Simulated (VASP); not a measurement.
VASP runs on SiTe$_{2}$ (space group P-3m1) share one base input (PBE GGA, plane waves, VASP's PBE PAW potentials (set 64)) and change the settings named in each case.

KPOINTS:
```
kpoints
0
G
 8 8 4
```

POSCAR:
```
SiTe2
1.0
  3.8004700000   0.0000000000   0.0000000000
 -1.9002350000   3.2913040000   0.0000000000
  0.0000000000   0.0000000000   7.0790900000
Si Te
1 2
Direct
  0.0000000000   0.0000000000   0.0000000000
  0.3333330000   0.6666670000   0.7734100000
  0.6666670000   0.3333330000   0.2265900000
```

**INCAR**
```
SYSTEM = SiTe2
PREC = Accurate
ENCUT = 400
EDIFF = 1E-6
NELM = 100
ALGO = Normal
LREAL = .FALSE.
LASPH = .TRUE.
ISMEAR = 1
SIGMA = 0.1
GGA = PE
LMAXMIX = 4
LWAVE = .FALSE.
LCHARG = .FALSE.
ISIF = 2
```

POTCAR, in this order: Si Te (PBE.64 set). Program: vasp_std.

```csv
change,E(σ→0) (eV/atom),largest force (eV/Å)
base run,-3.8569,0.251
"ENCUT = 520, POTCAR Si Te_GW (PBE.64 set)",-3.8631,?
"ENCUT = 520, POTCAR Si_GW Te (PBE.64 set)",-3.8570,0.253
"ENCUT = 800, POTCAR Si_sv_GW Te (PBE.64 set)",-3.8578,0.255
ENCUT = 520,-3.8571,0.251
ENCUT = 800,-3.8572,0.250
```

Some entries are withheld; supply them.

- ENCUT = 520, POTCAR Si Te_GW (PBE.64 set), largest force (eV/Å): 0.234

Energies of different potentials or functionals have different zeros. Unless said otherwise, spin-orbit coupling is left out, though it shifts the bands of the heavy elements here.

Left out are runs that ran out of time, are held back, or changed the cell or the kind of run, fixed moments of cells without a moment, rows past the twelfth, gaps on odd meshes, pressures of charged cells and columns that move by less than the noise.

The structure comes from a computed database's SiTe2 entry (P-3m1); how it stands against other phases isn't given here. The cell was not relaxed at this level, forces remain on its atoms.
